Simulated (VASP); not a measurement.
# RPA total energies of KCl (Sylvite), part 5 of 6

How do cheaper functionals compare with the RPA for KCl (Sylvite), and at what cost? The scan starts from a database cell, scaled to the smallest volume of the series. The cell is of the rock-salt type, one of the forms listed for this formula. The start is a cell from a database of measured crystal structures.

VASP 6.6.1, plane waves and PAW; the level of theory is named at each step.

So far. Step 23 (Orbitals, volume ratio 1.03): The run ends at a pressure of -0.07 GPa. Step 24 (Exact exchange, volume ratio 1.03): The Hartree-Fock energy on these orbitals is -7.3056 eV an atom.

### Step 25. Empty bands, volume ratio 1.03

This step: PBE; plane waves and PAW (K_sv_GW, Cl_GW) (VASP 6.6.1).

The empty bands are made again, for the run that follows.

Input file INCAR:

```
SYSTEM = KCl
PREC = Accurate
ENCUT = 300
ISMEAR = 0
SIGMA = 0.05
LREAL = .FALSE.
GGA = PE
NBANDS = 768
ALGO = Exact
NELM = 1
LWAVE = .TRUE.
LCHARG = .FALSE.
LOPTICS = .TRUE.
NEDOS = 1000
CSHIFT = 0.1
```

Input file POSCAR:

```
KCl
1.0
    0.0000000000      3.1776251945      3.1776251945
    3.1776251945      0.0000000000      3.1776251945
    3.1776251945      3.1776251945      0.0000000000
K Cl
1 1
Direct
    0.0000000000      0.0000000000      0.0000000000
    0.5000000000      0.5000000000      0.5000000000
```

Input file KPOINTS:

```
Automatic mesh
0
Gamma
4 4 4
0 0 0
```

Potentials, in the order of the species: K_sv_GW and Cl_GW (PBE family, release 64).

Run with:

```console
$ mpirun -np 8 vasp_std
```

Output:

```text
[banner, memory and clock lines left out]
running    8 mpi-ranks, on    1 nodes
[...]
[... a notice as in an earlier step ...]

 LDA part: xc-table for (Slater+PW92), standard interpolation
 found WAVECAR, reading the header
  number of bands has changed, file:    14 present:   768
  trying to continue reading WAVECAR, but it might fail
 POSCAR, INCAR and KPOINTS ok, starting setup
[...]
reading WAVECAR
 random initialization beyond band           14
 the WAVECAR file was read successfully
 initial charge from wavefunction
 entering main loop
       N       E                     dE             d eps       ncg     rms          rms(c)
DIA:   1    -0.927914856312E+01   -0.92791E+01    0.00000E+00     0   0.000E+00
   1 F= -.92791486E+01 E0= -.92791486E+01  d E =-.384797E-11
 writing wavefunctions
 optical routines
 imaginary and real dielectric function
 recalculating local potential from charge density
 direction            1
 direction            2
 direction            3
```

The job ended after 3.4 s (8 MPI ranks of Intel Xeon 6975P-C (Granite Rapids), shared host; peak memory 1.1 GiB; 22 s of CPU time).

OUTCAR, selected parts (step 25):

```text
  Total       -0.0273540     -0.0273540     -0.0273540      0.0000000     -0.0000000     -0.0000000
  in kB       -0.6829581     -0.6829581     -0.6829581      0.0000000     -0.0000000     -0.0000000
  external PRESSURE =      -0.6829581 kB  Pullay stress =       0.0000000 kB

 POSITION                                       TOTAL-FORCE (eV/Angst)
 -----------------------------------------------------------------------------------
      0.00000      0.00000      0.00000         0.000000      0.000000      0.000000
      3.17763      3.17763      3.17763        -0.000000     -0.000000     -0.000000
 -----------------------------------------------------------------------------------
    total drift:                                0.000000      0.000000      0.000000

  FREE ENERGIE OF THE ION-ELECTRON SYSTEM (eV)
  ---------------------------------------------------
  free  energy   TOTEN  =        -9.2791485631 eV

  energy  without entropy=       -9.2791485631  energy(sigma->0) =       -9.27914856

[... 1 part as in an earlier step ...]

[... 2 further parts left out ...]
[key lines of the parts left out:]
E-fermi :  -0.5658
```

WAVECAR now holds 768 bands for 16 electrons.

### Step 26. RPA correlation, volume ratio 1.03

This step: RPA correlation on PBE orbitals; plane waves and PAW (K_sv_GW, Cl_GW) (VASP 6.6.1).

RPA correlation at this point.

Input file INCAR:

```
SYSTEM = KCl
PREC = Accurate
ENCUT = 300
ISMEAR = 0
SIGMA = 0.05
LREAL = .FALSE.
GGA = PE
NBANDS = 768
ALGO = ACFDT
ENCUTGW = 200
NOMEGA = 12
PRECFOCK = Fast
LWAVE = .FALSE.
LCHARG = .FALSE.
```

POSCAR is that of step 25.

KPOINTS is that of step 25.

Run with:

```console
$ mpirun -np 8 vasp_std
```

Output:

```text
[banner, memory and clock lines left out]
running    8 mpi-ranks, on    1 nodes
[...]
[... a notice as in an earlier step ...]

 LDA part: xc-table for (Slater+PW92), standard interpolation
 found WAVECAR, reading the header
 POSCAR, INCAR and KPOINTS ok, starting setup
[...]
reading WAVECAR
 the WAVECAR file was read successfully
 initial charge from wavefunction
 available memory per node:     35.65 GB, setting MAXMEM to     36507

 The Fermi energy was updated, please check that it is located mid-gap
 values below the HOMO (VB) or above the LUMO (CB) will cause erroneous energies
 E-fermi :   1.7570

 the WAVEDER file was read successfully
 set NWRITE>2 for more details about minimax calculation
 number of imaginary grid points requested:      12
 number of distinct grids requested:  1
 quadrature errors minimized for energies in [ 0.509E+01, 0.325E+03 ]
 bosonic grid (T=0, re) determined with error: 0.4677E-09
 bosonic grid (re): 0.4677E-09
[...]
NQ=   2    0.2500    0.0000    0.0000,
|.........|.........|.........|.........
 performed       9338000 updates of chi_q(r,r)
 total number of BLAS operations      12589.59 Gflops
NQ=   3    0.5000    0.0000    0.0000,
|.........|.........|.........|.........
 performed      14007000 updates of chi_q(r,r)
 total number of BLAS operations      18869.06 Gflops
NQ=   4    0.2500    0.2500    0.0000,
|.........|.........|.........|.........
 performed      18676000 updates of chi_q(r,r)
 total number of BLAS operations      25302.61 Gflops
NQ=   5    0.5000    0.2500    0.0000,
|.........|.........|.........|.........
 performed      23345000 updates of chi_q(r,r)
 total number of BLAS operations      31767.21 Gflops
NQ=   6   -0.2500    0.2500    0.0000,
|.........|.........|.........|.........
 performed      28014000 updates of chi_q(r,r)
 total number of BLAS operations      38138.90 Gflops
NQ=   7    0.5000    0.5000    0.0000,
|.........|.........|.........|.........
 performed      32683000 updates of chi_q(r,r)
 total number of BLAS operations      44479.78 Gflops
NQ=   8   -0.2500    0.5000    0.2500,
|.........|.........|.........|.........
 performed      37352000 updates of chi_q(r,r)
 total number of BLAS operations      50820.65 Gflops
 entering main loop
```

It took 2.3 min on 8 MPI ranks; peak memory 2.1 GiB.

Parts of OUTCAR (step 26):

```text
      cutoff energy     smooth cutoff   RPA   correlation   Hartree contr. to MP2
---------------------------------------------------------------------------------
            200.000           160.000      -19.3805847111      -27.1335716555
            190.476           152.381      -19.1692053896      -26.8919165553
            181.406           145.125      -18.9436099416      -26.6322333454
            172.768           138.214      -18.7061127327      -26.3568499860
            164.541           131.632      -18.4558193283      -26.0642537788
            156.705           125.364      -18.1925920721      -25.7539272255
            149.243           119.394      -17.9197486892      -25.4293111092
            142.136           113.709      -17.6320908041      -25.0837657504
  linear regression

[... 2 parts as in an earlier step ...]

[... 2 further parts left out ...]
[key lines of the parts left out:]
E-fermi :   1.7570
```

Extrapolated by the program to an infinite response cutoff, the correlation energy is -10.989 eV an atom, +18 meV against the point before. With exact exchange the total is -18.2947 eV an atom.

### Step 27. Comparison: r2SCAN, volume ratio 1.03

This step: r2SCAN; plane waves and PAW (K_sv_GW, Cl_GW) (VASP 6.6.1).

The comparison at this point.

Input file INCAR:

```
SYSTEM = KCl
PREC = Accurate
ENCUT = 300
EDIFF = 1E-06
NELM = 100
ISMEAR = 0
SIGMA = 0.05
LREAL = .FALSE.
ALGO = Normal
METAGGA = R2SCAN
LASPH = .TRUE.
NBANDS = 14
LWAVE = .FALSE.
LCHARG = .FALSE.
KPAR = 8
```

POSCAR is that of step 26.

KPOINTS is that of step 26.

Run with:

```console
$ mpirun -np 8 vasp_std
```

Output:

```text
[... set-up lines as in an earlier step ...]
 entering main loop
       N       E                     dE             d eps       ncg     rms          rms(c)
DAV:   1     0.981169514060E+02    0.98117E+02   -0.46128E+03   232   0.651E+02
DAV:   2    -0.178643603119E+02   -0.11598E+03   -0.10218E+03   354   0.284E+02
DAV:   3    -0.248289736565E+02   -0.69646E+01   -0.69006E+01   352   0.731E+01
DAV:   4    -0.249762355421E+02   -0.14726E+00   -0.14699E+00   302   0.989E+00
[...]
DAV:  12    -0.189450618308E+02    0.45254E-05   -0.45504E-05   306   0.512E-02    0.669E-03
DAV:  13    -0.189450592076E+02    0.26233E-05   -0.16243E-06   270   0.102E-02    0.700E-04
DAV:  14    -0.189450588446E+02    0.36296E-06   -0.79708E-08   160   0.320E-03
   1 F= -.18945059E+02 E0= -.18945059E+02  d E =-.206264E-21
```

Run time: 5.6 s. Hardware: 8 MPI ranks; peak memory 1.2 GiB.

OUTCAR, selected parts (step 27):

```text
  Total       -0.3018171     -0.3018171     -0.3018171      0.0000000      0.0000000     -0.0000000
  in kB       -7.5355743     -7.5355743     -7.5355743      0.0000000      0.0000000     -0.0000000
  external PRESSURE =      -7.5355743 kB  Pullay stress =       0.0000000 kB

 POSITION                                       TOTAL-FORCE (eV/Angst)
 -----------------------------------------------------------------------------------
      0.00000      0.00000      0.00000         0.000000     -0.000000     -0.000000
      3.17763      3.17763      3.17763        -0.000000      0.000000      0.000000
 -----------------------------------------------------------------------------------
    total drift:                                0.000000      0.000000      0.000000

  FREE ENERGIE OF THE ION-ELECTRON SYSTEM (eV)
  ---------------------------------------------------
  free  energy   TOTEN  =       -18.9450588446 eV

  energy  without entropy=      -18.9450588446  energy(sigma->0) =      -18.94505884

[... 2 parts as in an earlier step ...]

[... 1 further part left out ...]
[key lines of the parts left out:]
E-fermi :  -0.8830
```

Its energy is -9.4725 eV an atom, on a zero of its own.

### Step 28. Orbitals for comparison: HSE06, volume ratio 1.03

This step: PBE; plane waves and PAW (K_sv_GW, Cl_GW) (VASP 6.6.1).

Starting orbitals, as before.

Input file INCAR:

```
SYSTEM = KCl
PREC = Accurate
ENCUT = 300
EDIFF = 1E-05
NELM = 100
ISMEAR = 0
SIGMA = 0.05
LREAL = .FALSE.
ALGO = Normal
GGA = PE
NBANDS = 14
LORBIT = 11
LWAVE = .TRUE.
LCHARG = .FALSE.
KPAR = 8
```

POSCAR is that of step 27.

KPOINTS is that of step 27.

Run with:

```console
$ mpirun -np 8 vasp_std
```

Output:

```text
[... set-up lines as in an earlier step ...]
 entering main loop
       N       E                     dE             d eps       ncg     rms          rms(c)
[... 10 cycles as in an earlier step ...]
DAV:  11    -0.927914986783E+01   -0.72463E-06   -0.13416E-05   256   0.389E-02
   1 F= -.92791499E+01 E0= -.92791499E+01  d E =-.340995E-19
 writing wavefunctions
```

The job ended after 1.6 s (8 MPI ranks; peak memory 1.1 GiB; 7.9 s of CPU time).

From OUTCAR (step 28):

```text
  Total       -0.0572601     -0.0572601     -0.0572601      0.0000000      0.0000000     -0.0000000
  in kB       -1.4296326     -1.4296326     -1.4296326      0.0000000      0.0000000     -0.0000000
  external PRESSURE =      -1.4296326 kB  Pullay stress =       0.0000000 kB

  FREE ENERGIE OF THE ION-ELECTRON SYSTEM (eV)
  ---------------------------------------------------
  free  energy   TOTEN  =        -9.2791498678 eV

  energy  without entropy=       -9.2791498678  energy(sigma->0) =       -9.27914987

[... 3 parts as in an earlier step ...]

[... 1 further part left out ...]
[key lines of the parts left out:]
E-fermi :  -0.4783
```

The run ends at a pressure of -0.14 GPa.

### Step 29. Comparison: HSE06, volume ratio 1.03

This step: HSE06; plane waves and PAW (K_sv_GW, Cl_GW) (VASP 6.6.1).

The comparison at this point.

Input file INCAR:

```
SYSTEM = KCl
PREC = Accurate
ENCUT = 300
EDIFF = 1E-06
NELM = 100
ISMEAR = 0
SIGMA = 0.05
LREAL = .FALSE.
ALGO = Normal
LHFCALC = .TRUE.
AEXX = 0.25
GGA = PE
HFSCREEN = 0.2
LASPH = .TRUE.
NBANDS = 14
PRECFOCK = Fast
LWAVE = .FALSE.
LCHARG = .FALSE.
KPAR = 8
```

POSCAR is that of step 28.

KPOINTS is that of step 28.

The WAVECAR or CHGCAR of an earlier step is read.

Run with:

```console
$ mpirun -np 8 vasp_std
```

Output:

```text
[... set-up lines as in an earlier step ...]
 entering main loop
       N       E                     dE             d eps       ncg     rms          rms(c)
DAV:   1    -0.103637371707E+02   -0.10364E+02   -0.10532E-01   332   0.395E+00    0.507E-01
DAV:   2    -0.103647736429E+02   -0.10365E-02   -0.24397E-03   340   0.374E-01    0.345E-01
DAV:   3    -0.103645200502E+02    0.25359E-03   -0.22975E-04   304   0.130E-01    0.194E-01
DAV:   4    -0.103644510092E+02    0.69041E-04   -0.62559E-05   334   0.661E-02    0.115E-01
DAV:   5    -0.103644287358E+02    0.22273E-04   -0.10968E-05   330   0.285E-02    0.680E-02
DAV:   6    -0.103644207251E+02    0.80107E-05   -0.35171E-06   296   0.162E-02    0.399E-02
DAV:   7    -0.103644181340E+02    0.25912E-05   -0.15857E-06   244   0.106E-02    0.236E-02
DAV:   8    -0.103644173507E+02    0.78329E-06   -0.61291E-07   208   0.722E-03
   1 F= -.10364417E+02 E0= -.10364417E+02  d E =-.484738E-18
```

Elapsed: 8 s, on 8 MPI ranks; peak memory 1.8 GiB.

Parts of OUTCAR (step 29):

```text
 POSITION                                       TOTAL-FORCE (eV/Angst)
 -----------------------------------------------------------------------------------
      0.00000      0.00000      0.00000         0.000000      0.000000      0.000000
      3.17763      3.17763      3.17763         0.000000      0.000000      0.000000
 -----------------------------------------------------------------------------------
    total drift:                                0.000003     -0.000001      0.000001

  FREE ENERGIE OF THE ION-ELECTRON SYSTEM (eV)
  ---------------------------------------------------
  free  energy   TOTEN  =       -10.3644173507 eV

  energy  without entropy=      -10.3644173507  energy(sigma->0) =      -10.36441735

[... 2 parts as in an earlier step ...]

[... 1 further part left out ...]
[key lines of the parts left out:]
E-fermi :  -1.4924
```

Its energy is -5.1822 eV an atom, on a zero of its own.

### Step 30. Orbitals, volume ratio 1.06

This step: PBE; plane waves and PAW (K_sv_GW, Cl_GW) (VASP 6.6.1).

The same chain follows at a volume ratio of 1.06.

Input file INCAR:

```
SYSTEM = KCl
PREC = Accurate
ENCUT = 300
EDIFF = 1E-08
NELM = 100
ISMEAR = 0
SIGMA = 0.05
LREAL = .FALSE.
ALGO = Normal
GGA = PE
NBANDS = 14
LORBIT = 11
LWAVE = .TRUE.
LCHARG = .FALSE.
KPAR = 8
```

Input file POSCAR:

```
KCl
1.0
    0.0000000000      3.2081811574      3.2081811574
    3.2081811574      0.0000000000      3.2081811574
    3.2081811574      3.2081811574      0.0000000000
K Cl
1 1
Direct
    0.0000000000      0.0000000000      0.0000000000
    0.5000000000      0.5000000000      0.5000000000
```

KPOINTS is that of step 29.

Run with:

```console
$ mpirun -np 8 vasp_std
```

Output:

```text
[... set-up lines as in an earlier step ...]
 entering main loop
       N       E                     dE             d eps       ncg     rms          rms(c)
DAV:   1     0.122134824378E+03    0.12213E+03   -0.47275E+03   224   0.651E+02
DAV:   2    -0.173805937106E+01   -0.12387E+03   -0.11326E+03   362   0.274E+02
DAV:   3    -0.960420173133E+01   -0.78661E+01   -0.78277E+01   356   0.775E+01
DAV:   4    -0.976604705774E+01   -0.16185E+00   -0.16175E+00   308   0.930E+00
[...]
DAV:  17    -0.927864970936E+01   -0.29119E-07   -0.13091E-09   190   0.354E-04    0.788E-05
DAV:  18    -0.927864969925E+01    0.10104E-07   -0.30276E-10   160   0.327E-04    0.218E-05
DAV:  19    -0.927864969953E+01   -0.27285E-09   -0.11632E-10   148   0.115E-04
   1 F= -.92786497E+01 E0= -.92786497E+01  d E =-.195474E-16
 writing wavefunctions
```

The job ended after 2 s (8 MPI ranks; peak memory 1.2 GiB; 12 s of CPU time).

From OUTCAR (step 30):

```text
  Total       -0.2155467     -0.2155467     -0.2155467      0.0000000     -0.0000000      0.0000000
  in kB       -5.2293213     -5.2293213     -5.2293213      0.0000000     -0.0000000      0.0000000
  external PRESSURE =      -5.2293213 kB  Pullay stress =       0.0000000 kB

 POSITION                                       TOTAL-FORCE (eV/Angst)
 -----------------------------------------------------------------------------------
      0.00000      0.00000      0.00000         0.000000      0.000000      0.000000
      3.20818      3.20818      3.20818        -0.000000     -0.000000     -0.000000
 -----------------------------------------------------------------------------------
    total drift:                                0.000000      0.000000      0.000000

  FREE ENERGIE OF THE ION-ELECTRON SYSTEM (eV)
  ---------------------------------------------------
  free  energy   TOTEN  =        -9.2786496995 eV

  energy  without entropy=       -9.2786496995  energy(sigma->0) =       -9.27864970

[... 1 part as in an earlier step ...]

[... 2 further parts left out ...]
[key lines of the parts left out:]
E-fermi :  -0.6442
```

The run ends at a pressure of -0.52 GPa.

### Step 31. Exact exchange, volume ratio 1.06

This step: Hartree-Fock energy on PBE orbitals; plane waves and PAW (K_sv_GW, Cl_GW) (VASP 6.6.1).

Exact exchange at this point.

Input file INCAR:

```
SYSTEM = KCl
PREC = Accurate
ENCUT = 300
ISMEAR = 0
SIGMA = 0.05
LREAL = .FALSE.
GGA = PE
NBANDS = 14
ALGO = Eigenval
NELM = 1
LHFCALC = .TRUE.
AEXX = 1
ALDAC = 0
AGGAC = 0
PRECFOCK = Normal
LWAVE = .FALSE.
LCHARG = .FALSE.
```

POSCAR is that of step 30.

KPOINTS is that of step 30.

The WAVECAR or CHGCAR of an earlier step is read.

Run with:

```console
$ mpirun -np 8 vasp_std
```

Output:

```text
[... set-up lines as in an earlier step ...]
 entering main loop
       N       E                     dE             d eps       ncg     rms          rms(c)
EIG:   1    -0.146266574172E+02   -0.14627E+02    0.00000E+00     0   0.000E+00
   1 F= -.14626657E+02 E0= -.14626657E+02  d E =-.454926E-20
```

It took 3 s on 8 MPI ranks; peak memory 0.86 GiB.

Parts of OUTCAR (step 31):

```text
 POSITION                                       TOTAL-FORCE (eV/Angst)
 -----------------------------------------------------------------------------------
      0.00000      0.00000      0.00000         0.000000      0.000000      0.000000
      3.20818      3.20818      3.20818        -0.000000     -0.000000     -0.000000
 -----------------------------------------------------------------------------------
    total drift:                               -0.000000      0.000000      0.000000

  FREE ENERGIE OF THE ION-ELECTRON SYSTEM (eV)
  ---------------------------------------------------
  free  energy   TOTEN  =       -14.6266574172 eV

  energy  without entropy=      -14.6266574172  energy(sigma->0) =      -14.62665742

[... 2 parts as in an earlier step ...]

[... 1 further part left out ...]
[key lines of the parts left out:]
E-fermi :  -0.6093
```

The Hartree-Fock energy on these orbitals is -7.3133 eV an atom.

### Step 32. Empty bands, volume ratio 1.06

This step: PBE; plane waves and PAW (K_sv_GW, Cl_GW) (VASP 6.6.1).

The empty bands are made again, for the run that follows.

Input file INCAR:

```
SYSTEM = KCl
PREC = Accurate
ENCUT = 300
ISMEAR = 0
SIGMA = 0.05
LREAL = .FALSE.
GGA = PE
NBANDS = 784
ALGO = Exact
NELM = 1
LWAVE = .TRUE.
LCHARG = .FALSE.
LOPTICS = .TRUE.
NEDOS = 1000
CSHIFT = 0.1
```

POSCAR is that of step 31.

KPOINTS is that of step 31.

Run with:

```console
$ mpirun -np 8 vasp_std
```

Output:

```text
[banner, memory and clock lines left out]
running    8 mpi-ranks, on    1 nodes
[...]
[... a notice as in an earlier step ...]

 LDA part: xc-table for (Slater+PW92), standard interpolation
 found WAVECAR, reading the header
  number of bands has changed, file:    14 present:   784
  trying to continue reading WAVECAR, but it might fail
 POSCAR, INCAR and KPOINTS ok, starting setup
[...]
reading WAVECAR
 random initialization beyond band           14
 the WAVECAR file was read successfully
 initial charge from wavefunction
 entering main loop
       N       E                     dE             d eps       ncg     rms          rms(c)
DIA:   1    -0.927864970003E+01   -0.92786E+01    0.00000E+00     0   0.000E+00
   1 F= -.92786497E+01 E0= -.92786497E+01  d E =-.529878E-39
 writing wavefunctions
 optical routines
 imaginary and real dielectric function
 recalculating local potential from charge density
 direction            1
 direction            2
 direction            3
```

Wall time 2.8 s (8 MPI ranks); peak memory 1.1 GiB.

From OUTCAR (step 32):

```text
  Total       -0.2155604     -0.2155604     -0.2155604      0.0000000     -0.0000000      0.0000000
  in kB       -5.2296535     -5.2296535     -5.2296535      0.0000000     -0.0000000      0.0000000
  external PRESSURE =      -5.2296535 kB  Pullay stress =       0.0000000 kB

 POSITION                                       TOTAL-FORCE (eV/Angst)
 -----------------------------------------------------------------------------------
      0.00000      0.00000      0.00000        -0.000000      0.000000      0.000000
      3.20818      3.20818      3.20818         0.000000     -0.000000     -0.000000
 -----------------------------------------------------------------------------------
    total drift:                                0.000000      0.000000      0.000000

  FREE ENERGIE OF THE ION-ELECTRON SYSTEM (eV)
  ---------------------------------------------------
  free  energy   TOTEN  =        -9.2786497000 eV

  energy  without entropy=       -9.2786497000  energy(sigma->0) =       -9.27864970

[... 1 part as in an earlier step ...]

[... 2 further parts left out ...]
[key lines of the parts left out:]
E-fermi :  -0.4687
```

WAVECAR now holds 784 bands for 16 electrons.

(Continued in part 6 of 6.)

[Lines on the potential files, build, host, timing and source positions are cut from VASP's logs without a mark.]

[Logs are printed without paths, hosts, clocks, repeated set-up lines and the standing remarks that a program may print on its own settings, such as how far it seeks lower states.]

[Hosts, paths, dates, database ids (printed as entryN), source tags and the programs' standing remarks are cut or masked in the printed files.]

[Pressures printed for these runs are not shown converged in the cutoff: they can be off by several GPa and have the wrong sign.]
